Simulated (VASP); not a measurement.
All values below come from PBE GGA, VASP's PBE PAW potentials (set 64) (plane waves; VASP).

VASP input:

**POSCAR**
```
MgS
3.6831780
  0.0000000000   0.7071067431   0.7071067431
  0.7071067431   0.0000000000   0.7071067431
  0.7071067431   0.7071067431   0.0000000000
Mg S
1 1
Cart
  0.0000000000   0.0000000000   0.0000000000
  0.7071067431   0.7071067431   0.7071067431
```

### KPOINTS
```
Automatic mesh
0
gamma
11 11 11
```

INCAR:
```
! general
SYSTEM = MgS
PREC   = Accurate
ENCUT  = 300   ! plane-wave cut-off (eV)
LREAL  = .FALSE.
LASPH  = .TRUE.

! electronic loop
EDIFF  = 1E-6   ! SCF stop (eV)
NELM   = 100
ALGO   = Normal   ! blocked Davidson

! smearing
ISMEAR = 0   ! Gaussian
SIGMA  = 0.01   ! width (eV)

! functional
GGA    = PE   ! PBE

! ions
ISIF   = 2

! output
LWAVE  = .FALSE.
LCHARG = .FALSE.
```

POTCAR, in this order: Mg S (PBE.64 set). Program: vasp_std.

What VASP printed:

### OUTCAR
```
 ion  position               nearest neighbor table
   1  0.000  0.000  0.000-   2 2.60   2 2.60   2 2.60   2 2.60   2 2.60   2 2.60
   2  0.500  0.500  0.500-   1 2.60   1 2.60   1 2.60   1 2.60   1 2.60   1 2.60
  LATTYP: Found a face centered cubic cell.
 ALAT       =     5.2088000000
 Subroutine PRICEL returns:
 Original cell was already a primitive cell.
 Subroutine GETGRP returns: Found 48 space group operations
The static configuration has the point symmetry O_h .
The dynamic configuration has the point symmetry O_h .
 Subroutine INISYM returns: Found 48 space group operations
 Subroutine IBZKPT returns following result:
 Found     56 irreducible k-points:

 Following reciprocal coordinates:
            Coordinates               Weight
  0.000000  0.000000  0.000000      1.000000
  0.090909  0.000000  0.000000      8.000000
  0.181818  0.000000  0.000000      8.000000
  0.272727  0.000000  0.000000      8.000000
  0.363636  0.000000  0.000000      8.000000
  0.454545  0.000000  0.000000      8.000000
  0.090909  0.090909  0.000000      6.000000
  0.181818  0.090909  0.000000     24.000000
  0.272727  0.090909  0.000000     24.000000
...
```

File OSZICAR:
```
       N       E                     dE             d eps       ncg     rms          rms(c)
DAV:   1     0.143309231764E+02    0.14331E+02   -0.28971E+03   936   0.512E+02
DAV:   2    -0.835073660832E+01   -0.22682E+02   -0.21529E+02  1312   0.903E+01
DAV:   3    -0.890352952540E+01   -0.55279E+00   -0.55279E+00  1056   0.189E+01
DAV:   4    -0.890556411648E+01   -0.20346E-02   -0.20346E-02  1480   0.128E+00
DAV:   5    -0.890556520379E+01   -0.10873E-05   -0.10873E-05  1080   0.271E-02    0.445E+00
DAV:   6    -0.854079263535E+01    0.36477E+00   -0.94352E-01   952   0.480E+00    0.350E+00
DAV:   7    -0.850041269028E+01    0.40380E-01   -0.23726E-01  1184   0.259E+00    0.230E+00
DAV:   8    -0.850050934609E+01   -0.96656E-04   -0.13016E-02   992   0.949E-01    0.857E-01
DAV:   9    -0.850034968184E+01    0.15966E-03   -0.49969E-04  1144   0.179E-01    0.269E-01
DAV:  10    -0.850038985400E+01   -0.40172E-04   -0.14380E-04  1240   0.778E-02    0.144E-02
DAV:  11    -0.850038739363E+01    0.24604E-05   -0.20826E-05  1120   0.234E-02    0.109E-02
DAV:  12    -0.850038734376E+01    0.49871E-07   -0.39376E-07   576   0.540E-03
   1 F= -.85003873E+01 E0= -.85003873E+01  d E =-.987797E-28
```

File OUTCAR:
```
------------------------ aborting loop because EDIFF is reached ----------------------------------------
  FORCE on cell =-STRESS in cart. coord.  units (eV):
  Direction    XX          YY          ZZ          XY          YZ          ZX
  --------------------------------------------------------------------------------------
  Total        0.1039001      0.1039001      0.1039001      0.0000000      0.0000000     -0.0000000
  in kB        4.7116552      4.7116552      4.7116552      0.0000000      0.0000000     -0.0000000
  external PRESSURE =       4.7116552 kB  Pullay stress =       0.0000000 kB
  volume of cell :       35.33
      direct lattice vectors                 reciprocal lattice vectors
     0.000000000  2.604400000  2.604400000    -0.191982798  0.191982798  0.191982798
     2.604400000  0.000000000  2.604400000     0.191982798 -0.191982798  0.191982798
     2.604400000  2.604400000  0.000000000     0.191982798  0.191982798 -0.191982798
 POSITION                                       TOTAL-FORCE (eV/Angst)
 -----------------------------------------------------------------------------------
      0.00000      0.00000      0.00000         0.000000     -0.000000      0.000000
      2.60440      2.60440      2.60440        -0.000000      0.000000     -0.000000
 -----------------------------------------------------------------------------------
    total drift:                               -0.000000     -0.000000      0.000000
  FREE ENERGIE OF THE ION-ELECTRON SYSTEM (eV)
  ---------------------------------------------------
  free  energy   TOTEN  =        -8.5003873438 eV

  energy  without entropy=       -8.5003873438  energy(sigma->0) =       -8.50038734
```
(Selected blocks of OUTCAR.)

The structure comes from a computed database's MgS entry; how it stands against other phases isn't given here. The cell was not relaxed at this level. The printed pressure isn't converged: at a 300 eV cutoff it holds an error from the finite plane-wave basis (Pulay stress) that can be as large as the pressure itself. The zero after "Pullay stress" is only the input setting PSTRESS, not an estimate of that error.
